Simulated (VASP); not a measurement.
# How biaxial strain in the (111) plane changes InSb (F-43m)

Wanted: the response of InSb to biaxial strain in the (111) plane, as a table, with a fit that predicts a row left out.

Method: PBEsol; plane waves and PAW (In_d, Sb), in the first sound run; inputs show where later runs differ, in VASP 6.6.1.

Most raw output is cut from this account.

## Step 1: The structure

It takes space group F-43m (No. 216, cubic). Conventional cell: a = 6.479 Å, b = 6.479 Å, c = 6.479 Å, α = 90.00°, β = 90.00°, γ = 90.00°. Nearest to In lie 4 Sb at 2.81 Å. Nearest to Sb lie 4 In at 2.81 Å. Farther neighbours are not listed.

As a file:

```xyz
2
Lattice="0.0000 3.2395 3.2395 3.2395 0.0000 3.2395 3.2395 3.2395 0.0000" Properties=species:S:1:pos:R:3 pbc="T T T"
In    0.0000    0.0000    0.0000
Sb    1.6198    1.6198    1.6198
```

## Step 2: Relax the crystal, PBEsol

The series starts from the cell that this level prefers, so that zero strain is near zero stress.

This step took 2 runs in a row; the last is shown.

Level: PBEsol; plane waves and PAW (In_d, Sb).

The input, INCAR:

```
SYSTEM = InSb
PREC = Accurate
ENCUT = 450
EDIFF = 1E-07
NELM = 120
ISMEAR = 0
SIGMA = 0.02
LREAL = .FALSE.
ALGO = Normal
GGA = PS
NBANDS = 15
LASPH = .TRUE.
LORBIT = 11
LWAVE = .FALSE.
LCHARG = .FALSE.
KPAR = 16
IBRION = 2
NSW = 40
ISIF = 3
EDIFFG = -0.005
POTIM = 0.4
```

The input, POSCAR:

```
InSb
1.0
    0.0000000000      3.2608859926      3.2608859926
    3.2608859926      0.0000000000      3.2608859926
    3.2608859926      3.2608859926      0.0000000000
In Sb
1 1
Direct
    0.0000000000      0.0000000000      0.0000000000
    0.2500000000      0.2500000000      0.2500000000
```

The input, KPOINTS:

```
Automatic mesh
0
Gamma
8 8 8
0 0 0
```

Potentials, in the order of the species: In_d and Sb (PBE family, release 64).

Command:

```
mpirun -np 16 vasp_std
```

The job ended after 4.2 s (16 MPI ranks of Intel Xeon Platinum 8488C (Sapphire Rapids), shared host; peak memory 3.2 GiB).

Numbers from this step:

| Property | Result |
| --- | --- |
| energy(sigma→0) of the program | -7.6958 eV |
| stress, compression positive | 0.00 along [111], 0.00 across it (mean), GPa |
| volume | 69.348 Å³ |
| ionic steps | 1 |

## Step 3: Strain along the normal, PBEsol

One member in full: the plane is strained by 1.5 %, and the strain along the normal is moved by secant steps until the normal stress is under 0.012 GPa or five steps are spent; the atoms relax at each step.

This step took 2 runs, each at a new trial strain with the atoms of the one before; the last is shown.

Level: PBEsol; plane waves and PAW (In_d, Sb); cell typed or built by script.

Changes to INCAR since step 2:

```diff
@@ -15,7 +15,7 @@
 LCHARG = .FALSE.
-KPAR = 16
-IBRION = 2
-NSW = 40
-ISIF = 3
-EDIFFG = -0.005
-POTIM = 0.4
+KPAR = 4
+IBRION = 1
+NSW = 25
+ISIF = 2
+EDIFFG = -0.004
+POTIM = 0.3
```

The input, POSCAR:

```
InSb
1.0
   -0.0534358390      3.2563634430      3.2563634430
    3.2563634430     -0.0534358390      3.2563634430
    3.2563634430      3.2563634430     -0.0534358390
In Sb
1 1
Direct
    0.9987475713      0.9987475713      0.9987475713
    0.2512524287      0.2512524287      0.2512524287
```

KPOINTS is that of step 2.

Command:

```
mpirun -np 4 vasp_std
```

Elapsed: 15 s, on 4 MPI ranks; peak memory 0.85 GiB; 54 s of CPU time.

Read from the output:

| Property | Result |
| --- | --- |
| energy(sigma→0) of the program | -7.6878 eV |
| stress, compression positive | 0.01 along [111], -1.24 across it (mean), GPa |
| ionic steps | 3 |

## Step 4: Band edges, HSE06

Short lines in KPOINTS_OPT sample the zone centre along and across the axis, for masses, and the other valleys.

Level: HSE06; plane waves and PAW (In_d, Sb); cell typed or built by script.

The input, INCAR:

```
SYSTEM = InSb
PREC = Accurate
ENCUT = 450
EDIFF = 1E-06
NELM = 100
ISMEAR = 0
SIGMA = 0.02
LREAL = .FALSE.
ALGO = Normal
LHFCALC = .TRUE.
AEXX = 0.25
GGA = PE
HFSCREEN = 0.2
LASPH = .TRUE.
NBANDS = 14
PRECFOCK = Fast
LWAVE = .FALSE.
LCHARG = .FALSE.
KPAR = 4
```

The input, POSCAR:

```
InSb
1.0
   -0.0534358390      3.2563634430      3.2563634430
    3.2563634430     -0.0534358390      3.2563634430
    3.2563634430      3.2563634430     -0.0534358390
In Sb
1 1
Direct
    0.9986088354      0.9986088354      0.9986088354
    0.2513911646      0.2513911646      0.2513911646
```

The input, KPOINTS:

```
Automatic mesh
0
Gamma
4 4 4
0 0 0
```

The input, KPOINTS_OPT:

```
Line mode
6
Line-mode
Reciprocal
  0.00000000   0.00000000   0.00000000
  0.02967661   0.02967661   0.02967661

  0.00000000   0.00000000   0.00000000
 -0.01862416   0.01862416  -0.00000000

  0.31000000   0.31000000   0.00000000
  0.50000000   0.50000000   0.00000000

  0.00000000   0.31000000   0.31000000
  0.00000000   0.50000000   0.50000000

  0.45000000   0.45000000   0.45000000
  0.50000000   0.50000000   0.50000000

  0.45000000   0.00000000   0.00000000
  0.50000000   0.00000000   0.00000000

  0.42500000   0.42500000   0.00000000
  0.42457477   0.45091332   0.02591332

  0.50000000   0.50000000   0.50000000
  0.48137584   0.51862416   0.50000000
```

Command:

```
mpirun -np 4 vasp_std
```

Run time: 5 min. Hardware: 4 MPI ranks; peak memory 1.2 GiB; 18 min of CPU time.

This run gave:

| Property | Result |
| --- | --- |
| energy(sigma→0) of the program | -8.3616 eV |

## Step 5: The whole series

Hybrid runs start from orbitals of a short PBEsol run, not shown.

The other members went through these steps as far as the tables show, with the same cutoff and, step by step, the same mesh; 42 runs are not shown. The session took 3.1 core hours (wall time by ranks) on a shared machine.

```tsv
in-plane strain (%)	strain along the normal (%)	in-plane stress, tension positive (GPa)	energy above the unstrained row (meV/atom)
-2.000	1.296	-1.868	7.886
-1.500	0.961	-1.381	4.374
-1.000	0.644	-0.896	1.904
-0.500	0.322	-0.439	0.460
0	0.000	0.004	0.000
0.500	-0.349	0.413	0.417
1.000	-0.648	0.839	1.755
1.500	-0.958	1.244	4.016
2.000	-1.233	1.644	7.159
```

Slopes at zero strain, from cubics through all rows: strain ratio -0.655, stress over strain 86 GPa.

Band edges at HSE06, counted from the valence-band top at Γ, with one row partly withheld:

```tsv
in-plane strain (%)	gap (eV)	conduction band at Γ (eV)	Δ or X valley along z (eV)	Δ or X valley along x (eV)	L valley along [111] (eV)	L valley along [-111] (eV)	second valence level below the top (eV)	third valence level below the top (eV)
-2.000	0.514	0.514	1.655	1.655	1.438	1.026	0.000	0.281
-1.500	0.506	0.506	1.710	1.710	1.368	1.064	0.000	0.204
-1.000	0.491	0.491	1.757	1.757	?	1.099	0.000	0.132
-0.500	0.472	0.472	1.796	1.796	1.230	1.132	0.000	0.063
0	0.449	0.449	1.826	1.826	1.162	1.162	0.000	0.000
0.500	0.363	0.363	1.789	1.789	1.029	1.131	0.063	0.063
1.000	0.288	0.290	1.760	1.760	0.918	1.109	0.108	0.108
1.500	0.225	0.241	1.738	1.738	0.822	1.099	0.137	0.137
2.000	0.178	0.231	1.736	1.736	0.754	1.111	0.141	0.141
```

Conduction masses, in electron masses:

```tsv
in-plane strain (%)	conduction mass at Γ, along the axis	L [111] mass, longitudinal	L [111] mass, transverse along [1-10]
-2.000	0.035	1.794	0.103
-1.500	0.033	1.754	0.102
-1.000	0.031	1.738	0.102
-0.500	0.029	1.666	0.100
0	0.027	1.653	0.099
0.500	0.025	1.593	0.098
1.000	0.022	1.602	0.097
1.500	0.021	1.543	0.096
2.000	0.022	1.547	0.095
```

## Step 6: Working out the slope

The quantity to fit is the splitting of the L valleys ([111] less [-111]) at HSE06: 0.412, 0.304, 0.099, 0.000, -0.102, -0.191, -0.277, -0.357 eV in the rows shown.

A least-squares parabola through the 8 rows shown, with d the strain along the axis less the strain across it, in %: E = 0.002339 d² + 0.1179 d − 0.001273 (eV), r.m.s. residual 0.0012 eV.

At d = 1.644 this predicts 0.1988 eV.

## Step 7: Prediction against calculation

The calculation gives 0.2007 eV, so the prediction is 0.0019 eV too low, within twice the residual of the fit.

The splitting is Ξu times 8/9 of d, with d as a fraction, so the linear term gives Ξu = 13.3 eV.

## Step 8: What came out

```
ratio of normal to in-plane strain              : -0.655
biaxial modulus                                 : 86 GPa
gap of the unstrained cell, HSE06               : 0.45 eV
shear deformation potential Ξu of the L valleys : 13.3 eV
error of the predicted row                      : -1.9 meV
```

In words: As a check, the curvature of the energy gives 85 GPa for the same modulus (energy per volume = M × strain²), 1 % from the slope of the stress. At HSE06 the lowest conduction valley is Γ throughout, and the gap runs between 0.18 and 0.51 eV. The gap at PBEsol is under 0.05 eV in some or all rows and is left out; the elastic columns come from such cells and can be uneven. Hole masses are left out throughout, since the top bands are degenerate or cross in many series; of conduction masses, those of the Γ, L and (for Si and Ge under (001) strain) Δ valleys are kept where they change by under an eighth between rows. HSE06 ran on a coarser mesh than the semilocal levels. Spin-orbit coupling is left out at HSE06, so the valence splittings there lack it. Δ or X levels are the lowest on their line, refined by a parabola unless they lie at X; the gap is read from all points sampled and can differ from the lowest valley by some meV, or by tens of meV where strain moves the valence top off Γ. Temperature, zero-point motion and excitons are left out.

[Lines on the potential files, build, host, timing and source positions are cut from VASP's logs without a mark.]

[Logs are printed without paths, hosts, clocks, repeated set-up lines and the standing remarks that a program may print on its own settings, such as how far it seeks lower states.]

[Hosts, paths, dates, database ids (printed as entryN), source tags and the programs' standing remarks are cut or masked in the printed files.]

[In band tables of VASP the shares of atoms and orbitals are scaled to a sum of 1 inside the atoms' spheres.]
